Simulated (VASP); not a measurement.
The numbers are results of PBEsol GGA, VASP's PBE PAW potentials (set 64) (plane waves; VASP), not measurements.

A VASP calculation is set up with these files.

### POSCAR
```
RuAl
2.8722980
  0.9999999663   0.0000000000   0.0000000000
 -0.4999999831   0.8660253961   0.0000000000
  0.0000000000   0.0000000000   2.6733202089
Ru Al
2 2
Cart
 -0.4999999831   0.8660253961   0.0000000000
  0.0000000000   0.0000000000   1.3366601045
 -0.0000005000   0.5773505527   0.6683300522
  0.5000004832   0.2886748434   2.0049901567
```

**INCAR**
```
ALGO=Normal
EDIFF=1E-7
ENCUT=400
GGA=PS
ICHARG=11
ISMEAR=0
LASPH=.True.
LCHARG=.False.
LMAXMIX=4
LORBIT=11
LREAL=.False.
LWAVE=.False.
NELM=100
PREC=Accurate
SIGMA=0.05
SYSTEM=RuAl
```

### KPOINTS
```
k-points along high-symmetry lines
10
Line-mode
Reciprocal
  0.000000   0.000000   0.000000 ! GAMMA
  0.500000   0.000000   0.000000 ! M

  0.500000   0.000000   0.000000 ! M
  0.333333   0.333333   0.000000 ! K

  0.333333   0.333333   0.000000 ! K
  0.000000   0.000000   0.000000 ! GAMMA

  0.000000   0.000000   0.000000 ! GAMMA
  0.000000   0.000000   0.500000 ! A

  0.000000   0.000000   0.500000 ! A
  0.500000   0.000000   0.500000 ! L

  0.500000   0.000000   0.500000 ! L
  0.333333   0.333333   0.500000 ! H

  0.333333   0.333333   0.500000 ! H
  0.000000   0.000000   0.500000 ! A

  0.500000   0.000000   0.500000 ! L
  0.500000   0.000000   0.000000 ! M

  0.333333   0.333333   0.500000 ! H
  0.333333   0.333333   0.000000 ! K
```

POTCAR, in this order: Ru_pv Al (PBE.64 set). Program: vasp_std. Read from the step before: CHGCAR.

The run wrote:

### OSZICAR
```
       N       E                     dE             d eps       ncg     rms          rms(c)
DAV:   1     0.233387621402E+03    0.23339E+03   -0.17252E+04  4380   0.130E+03
DAV:   2    -0.238380525442E+02   -0.25723E+03   -0.24872E+03  4189   0.382E+02
DAV:   3    -0.302836884475E+02   -0.64456E+01   -0.62059E+01  4467   0.602E+01
DAV:   4    -0.303773233330E+02   -0.93635E-01   -0.93549E-01  4843   0.685E+00
DAV:   5    -0.303794841046E+02   -0.21608E-02   -0.21607E-02  4669   0.901E-01
DAV:   6    -0.303795915786E+02   -0.10747E-03   -0.10747E-03  5378   0.149E-01
DAV:   7    -0.303795924982E+02   -0.91959E-06   -0.91936E-06  4647   0.147E-02
DAV:   8    -0.303795925225E+02   -0.24314E-07   -0.24172E-07  3308   0.161E-03
   1 F= -.30379593E+02 E0= -.30377124E+02  d E =-.493757E-02
```

File OUTCAR:
```
 val. band max:       10.4021648359   @ k =   0.0000   0.0000   0.3889

 cond. band min:      10.4215763009   @ k =   0.1111   0.0000   0.0000



 k-point     1 :       0.0000    0.0000    0.0000
  band No.  band energies     occupation
      1     -31.5298      2.00000
      2     -31.5116      2.00000
      3     -31.4992      2.00000
      4     -31.4992      2.00000
      5     -31.4987      2.00000
      6     -31.4987      2.00000
      7       0.6000      2.00000
      8       2.7525      2.00000
      9       4.2482      2.00000
     10       6.2705      2.00000
     11       8.6616      2.00000
     12       8.6913      2.00000
     13       8.6913      2.00000
     14       8.7348      2.00000
     15       8.7348      2.00000
     16      10.1884      2.00000
     17      10.1884      2.00000
     18      10.5142      0.00359
     19      10.5142      0.00359
     20      10.7029      0.00000
     21      17.4512      0.00000

 k-point     2 :       0.0556    0.0000    0.0000
  band No.  band energies     occupation
      1     -31.5277      2.00000
      2     -31.5123      2.00000
      3     -31.5116      2.00000
      4     -31.5098      2.00000
      5     -31.5021      2.00000
      6     -31.5018      2.00000
      7       0.6801      2.00000
      8       2.7958      2.00000
      9       4.3482      2.00000
     10       6.3389      2.00000
     11       8.6158      2.00000
     12       8.6533      2.00000
     13       8.6922      2.00000
     14       8.7627      2.00000
     15       8.8067      2.00000
     16       9.8741      2.00000
     17      10.1302      2.00000
     18      10.1579      2.00000
     19      10.4900      0.02605
     20      11.4090      0.00000
     21      17.4210      0.00000

 k-point     3 :       0.1111    0.0000    0.0000
  band No.  band energies     occupation
      1     -31.5499      2.00000
      2     -31.5493      2.00000
      3     -31.5219      2.00000
      4     -31.5110      2.00000
...
```

The density is held fixed in this step, so its total energy and stress have no physical meaning. The crystal is a metal in this run: the printed band maximum and minimum are only the nearest levels below and above the Fermi level among the sampled k-points, not the edges of a gap.

The structure was generated: RuAl was put into the NiAs type type (P6_3/mmc), which need not be its known phase. It was relaxed first, which changed the volume by -41 %.
